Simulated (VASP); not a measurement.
# YPd3 (Pm-3m) in VASP: notebook, part 2 of 2

VASP 6.6.1.

**3. Single point, r2SCAN**

This run uses another cell than the first one, of 17.19 Å³/atom.

Contents of POSCAR:

```
YPd3
1.0
    4.0964754587      0.0000000000      0.0000000000
    0.0000000000      4.0964754587      0.0000000000
    0.0000000000      0.0000000000      4.0964754587
Y Pd
1 3
Direct
    0.0000000000      0.0000000000      0.0000000000
    0.0000000000      0.5000000000      0.5000000000
    0.5000000000      0.0000000000      0.5000000000
    0.5000000000      0.5000000000      0.0000000000
```

Contents of INCAR.step1:

```
SYSTEM = YPd3
PREC = Accurate
ENCUT = 550
ISMEAR = 1
SIGMA = 0.05
LREAL = .FALSE.
LASPH = .TRUE.
NELM = 120
NBANDS = 28
GGA = PE
ALGO = Normal
EDIFF = 1E-5
LWAVE = .TRUE.
LCHARG = .FALSE.
GGA_COMPAT = .FALSE.
```

Contents of INCAR.step2:

```
SYSTEM = YPd3
PREC = Accurate
ENCUT = 550
EDIFF = 1E-6
ISMEAR = 1
SIGMA = 0.05
LREAL = .FALSE.
LASPH = .TRUE.
NELM = 120
ALGO = Normal
ISIF = 2
LWAVE = .FALSE.
LCHARG = .FALSE.
METAGGA = R2SCAN
LMIXTAU = .TRUE.
NBANDS = 28
ISTART = 1
GGA_COMPAT = .FALSE.
```

Contents of KPOINTS:

```
Automatic mesh
0
G
  4 4 4
  0 0 0
```

Potentials or basis: VASP PAW PBE potentials, release 64 (Y_sv, Pd).

On the command line:

```
cat potpaw_PBE.64/Y_sv/POTCAR potpaw_PBE.64/Pd/POTCAR > POTCAR
cp INCAR.step1 INCAR
mpirun -np 1 vasp_std > vasp.out
cp INCAR.step2 INCAR
mpirun -np 1 vasp_std > vasp.out
```

OUTCAR:

```text
SYSTEM = YPd3
   PREC = Accurate
   ENCUT = 550
   EDIFF = 1E-6
   ISMEAR = 1
   LREAL = .FALSE.
   LASPH = .TRUE.
   NELM = 120
   ISIF = 2
   METAGGA = R2SCAN
   ISTART = 1

 ion  position               nearest neighbor table
   1  0.000  0.000  0.000-   2 2.90   3 2.90   4 2.90   2 2.90   3 2.90   2 2.90   4 2.90   2 2.90
                             3 2.90   4 2.90   3 2.90   4 2.90
   2  0.000  0.500  0.500-   1 2.90   3 2.90   4 2.90   1 2.90   4 2.90   1 2.90   3 2.90   1 2.90
                             3 2.90   4 2.90   4 2.90   3 2.90
   3  0.500  0.000  0.500-   1 2.90   2 2.90   4 2.90   1 2.90   4 2.90   2 2.90   4 2.90   4 2.90
                             1 2.90   2 2.90   1 2.90   2 2.90
   4  0.500  0.500  0.000-   1 2.90   2 2.90   3 2.90   2 2.90   3 2.90   1 2.90   3 2.90   3 2.90
                             1 2.90   2 2.90   2 2.90   1 2.90

  LATTYP: Found a simple cubic cell.
 ALAT       =     4.0964754587

  Lattice vectors:

 A1 = (   4.0964754587,   0.0000000000,   0.0000000000)
 A2 = (   0.0000000000,   4.0964754587,   0.0000000000)
 A3 = (   0.0000000000,   0.0000000000,   4.0964754587)

Analysis of symmetry for initial positions (statically):
[... 166 lines left out ...]
 cond. band min:       8.2220303079   @ k =   0.2500   0.2500   0.0000
 fundamental gap:      0.2045753522
 Fermi energy:         8.0174549626

 k-point     1 :       0.0000    0.0000    0.0000
  band No.  band energies     occupation
      1     -35.7145      2.00000
      2     -15.0912      2.00000
      3     -15.0912      2.00000
      4     -15.0912      2.00000
      5       1.2786      2.00000
      6       2.7476      2.00000
[... 299 lines left out ...]
     27      13.4580      0.00000
     28      13.4580      0.00000

------------------------ aborting loop because EDIFF is reached ----------------------------------------

  FORCE on cell =-STRESS in cart. coord.  units (eV):
  Direction    XX          YY          ZZ          XY          YZ          ZX
  --------------------------------------------------------------------------------------
  -------------------------------------------------------------------------------------
  Total        0.2034475      0.2034475      0.2034475      0.0000000      0.0000000     -0.0000000
  in kB        4.7416750      4.7416750      4.7416750      0.0000000      0.0000000     -0.0000000
  external PRESSURE =       4.7416750 kB  Pullay stress =       0.0000000 kB

 VOLUME and BASIS-vectors are now :
 -----------------------------------------------------------------------------
  energy-cutoff  :      550.00
  volume of cell :       68.74
      direct lattice vectors                 reciprocal lattice vectors
     4.096475459  0.000000000  0.000000000     0.244112289  0.000000000  0.000000000
     0.000000000  4.096475459  0.000000000     0.000000000  0.244112289  0.000000000
     0.000000000  0.000000000  4.096475459     0.000000000  0.000000000  0.244112289

 POSITION                                       TOTAL-FORCE (eV/Angst)
 -----------------------------------------------------------------------------------
      0.00000      0.00000      0.00000         0.000000      0.000000      0.000000
      0.00000      2.04824      2.04824         0.000000      0.000000      0.000000
      2.04824      0.00000      2.04824         0.000000      0.000000      0.000000
      2.04824      2.04824      0.00000         0.000000      0.000000      0.000000
 -----------------------------------------------------------------------------------
    total drift:                                0.000000     -0.000000     -0.000000

  FREE ENERGIE OF THE ION-ELECTRON SYSTEM (eV)
  ---------------------------------------------------
  free  energy   TOTEN  =       -92.7545054163 eV

  energy  without entropy=      -92.7531831016  energy(sigma->0) =      -92.75406464
```

OUTCAR.step1:

```text
SYSTEM = YPd3
   PREC = Accurate
   ENCUT = 550
   ISMEAR = 1
   LREAL = .FALSE.
   LASPH = .TRUE.
   NELM = 120
[... 525 lines left out ...]
      0.00000      2.04824      2.04824         0.000000      0.000000      0.000000
      2.04824      0.00000      2.04824         0.000000      0.000000      0.000000
      2.04824      2.04824      0.00000         0.000000      0.000000      0.000000
 -----------------------------------------------------------------------------------
    total drift:                                0.000000     -0.000000     -0.000000

  FREE ENERGIE OF THE ION-ELECTRON SYSTEM (eV)
  ---------------------------------------------------
  free  energy   TOTEN  =       -25.5557655120 eV

  energy  without entropy=      -25.5544433871  energy(sigma->0) =      -25.55532480
```

OSZICAR.step1:

```text
N       E                     dE             d eps       ncg     rms          rms(c)
DAV:   1     0.254915851959E+03    0.25492E+03   -0.21628E+04   560   0.151E+03
DAV:   2    -0.158613118145E+02   -0.27078E+03   -0.25914E+03   600   0.344E+02
DAV:   3    -0.261318761150E+02   -0.10271E+02   -0.10126E+02   760   0.591E+01
DAV:   4    -0.263301927252E+02   -0.19832E+00   -0.19795E+00   700   0.698E+00
DAV:   5    -0.263332194735E+02   -0.30267E-02   -0.30266E-02   660   0.764E-01    0.379E+01
DAV:   6    -0.256922724239E+02    0.64095E+00   -0.14682E+00   612   0.842E+00    0.216E+01
DAV:   7    -0.255917740875E+02    0.10050E+00   -0.77641E-01   692   0.439E+00    0.835E+00
DAV:   8    -0.255668326674E+02    0.24941E-01   -0.25366E-01   648   0.320E+00    0.172E+00
DAV:   9    -0.255558331892E+02    0.10999E-01   -0.61556E-02   596   0.163E+00    0.677E-01
DAV:  10    -0.255557284062E+02    0.10478E-03   -0.42602E-03   628   0.353E-01    0.145E-01
DAV:  11    -0.255557628734E+02   -0.34467E-04   -0.14648E-04   604   0.808E-02    0.538E-02
DAV:  12    -0.255557655120E+02   -0.26386E-05   -0.24401E-05   488   0.307E-02
   1 F= -.25555766E+02 E0= -.25555325E+02  d E =-.132212E-02
```

Wall time 74 s (1 thread of Intel Xeon 8481C, shared host); peak memory 0.2 GiB.

Results:

| Quantity | Value |
| --- | --- |
| Free energy | -92.7545 eV |
| Pressure | 0.5 GPa |
| Band gap on the k mesh | zero (an odd number of electrons rules out a gap without spin polarisation) |

Levels at points of the mesh, in eV from the Fermi level:
| k point | band 18 | band 19 | band 20 | band 21 | band 22 | band 23 |
| --- | --- | --- | --- | --- | --- | --- |
| (0.00, 0.00, 0.00) | -0.43 | -0.43 | -0.43 | 3.38 | 3.38 | 3.38 |
| (0.50, 0.00, 0.00) | -2.04 | -1.82 | -1.29 | -0.42 | 2.06 | 2.06 |
| (0.50, 0.50, 0.00) | -2.26 | -2.08 | -1.72 | -1.05 | 1.73 | 1.73 |
| (0.50, 0.50, 0.50) | -0.76 | -0.76 | 0.61 | 1.49 | 1.49 | 1.49 |

Caveat: the k points lie up to 0.38 Å⁻¹ apart, too coarse for converged energies and pressures of a metal; the PAW data sets were made with another functional, which shifts forces and pressure a little.

**4. Relaxation of cell and atoms, r2SCAN**

This run uses another cell than the first one, of 16.85 Å³/atom.

Contents of POSCAR:

```
YPd3
1.0
    4.0700000000      0.0000000000      0.0000000000
    0.0000000000      4.0700000000      0.0000000000
    0.0000000000      0.0000000000      4.0700000000
Y Pd
1 3
Direct
    0.0000000000      0.0000000000      0.0000000000
    0.0000000000      0.5000000000      0.5000000000
    0.5000000000      0.0000000000      0.5000000000
    0.5000000000      0.5000000000      0.0000000000
```

Contents of INCAR.step1:

```
PREC = Accurate ; ENCUT = 550
ISMEAR = 1 ; SIGMA = 0.05
LREAL = F ; LASPH = T
NELM = 120 ; GGA = PE
ALGO = Normal ; EDIFF = 1E-5
LWAVE = T ; LCHARG = F
GGA_COMPAT = F ; IBRION = 2
ISIF = 3 ; EDIFFG = -0.005
NELMIN = 4 ; NSW = 100
```

Contents of INCAR.step2:

```
PREC = Accurate ; ENCUT = 550
EDIFF = 1E-7 ; ISMEAR = 1
SIGMA = 0.05 ; LREAL = F
LASPH = T ; NELM = 120
ALGO = Normal ; ISIF = 3
LWAVE = F ; LCHARG = F
METAGGA = R2SCAN ; LMIXTAU = T
IBRION = 2 ; NSW = 80
EDIFFG = -0.03 ; ISTART = 1
GGA_COMPAT = F ; NELMIN = 4
```

Contents of KPOINTS:

```
Automatic mesh
0
Gamma
  4 4 4
```

On the command line:

```
cat potpaw_PBE.64/Y_sv/POTCAR potpaw_PBE.64/Pd/POTCAR > POTCAR
cp INCAR.step1 INCAR
mpirun -np 1 vasp_std > vasp.out
cp INCAR.step2 INCAR
mpirun -np 1 vasp_std > vasp.out
```

It took 5.4 min on 1 thread of Intel Xeon (Emerald Rapids), shared host; peak memory 0.21 GiB.

The run converged. Its results:

- Free energy: -92.7541 eV
- Relaxed volume: 17.24 Å³/atom
- Relaxed cell: a = 4.101 Å, b = 4.101 Å, c = 4.101 Å, α = 90.00°, β = 90.00°, γ = 90.00°
- Space group after relaxing (to 0.1 Å): Pm-3m (No. 221)
- Energy gained by relaxing: 3.9 meV/atom
- Ionic steps: 3
- Pressure after relaxing: 0.0 GPa
- Band gap on the k mesh: zero (an odd number of electrons rules out a gap without spin polarisation)

The path:
```csv
step,energy change (eV),largest force (eV/Å),pressure (GPa),volume (Å³)
1,0.0000,0.0000,3.33,67.42
2,0.0067,0.0000,-3.58,70.89
3,-0.0156,0.0000,0.00,68.96
```

Final structure:
```
Y Pd
1.0
     4.10086    0.00000    0.00000
     0.00000    4.10086    0.00000
     0.00000    0.00000    4.10086
Y Pd
1 3
Direct
  0.00000 0.00000 0.00000
  0.00000 0.50000 0.50000
  0.50000 0.00000 0.50000
  0.50000 0.50000 0.00000
```

Levels at points of the mesh, in eV from the Fermi level:
```
           k point  band 17  band 18  band 19  band 20  band 21  band 22  band 23  band 24
(0.00, 0.00, 0.00)    -0.90    -0.43    -0.43    -0.43     3.37     3.37     3.37     3.44
(0.50, 0.00, 0.00)    -2.08    -2.03    -1.81    -1.29    -0.43     2.05     2.05     2.67
(0.50, 0.50, 0.00)    -2.25    -2.25    -2.07    -1.71    -1.04     1.72     1.72     2.86
(0.50, 0.50, 0.50)    -0.76    -0.76    -0.76     0.62     1.48     1.48     1.48     2.46
```

Caveat: the k points lie up to 0.38 Å⁻¹ apart in the final cell, too coarse for converged energies and pressures of a metal; the PAW data sets were made with another functional, which shifts forces and pressure a little.

**5. Overview**

| task | cell | gap on the mesh (eV) | pressure (GPa) |
| --- | --- | --- | --- |
| single point | a = 4.083 Å, 4 atoms | none | 1.9 |
| single point | a = 4.096 Å, 4 atoms | none | 0.5 |
| relaxation of cell and atoms | relaxed from a = 4.070 Å, 4 atoms | none | 0.0 |

Alike in all rows: level r2SCAN; potentials or basis VASP PAW PBE potentials, release 64 (Y_sv, Pd); no spin polarisation; k mesh 4 × 4 × 4; cutoff (eV) 550; smearing methfessel-paxton 0.05 eV.

Caveats: all runs use coarse meshes; the PAW data sets were made with another functional, which shifts forces and pressure a little.

Absolute energies hang on the potentials; compare differences alone.

The gap in the log of VASP goes by the Fermi energy; the results here count the filled bands.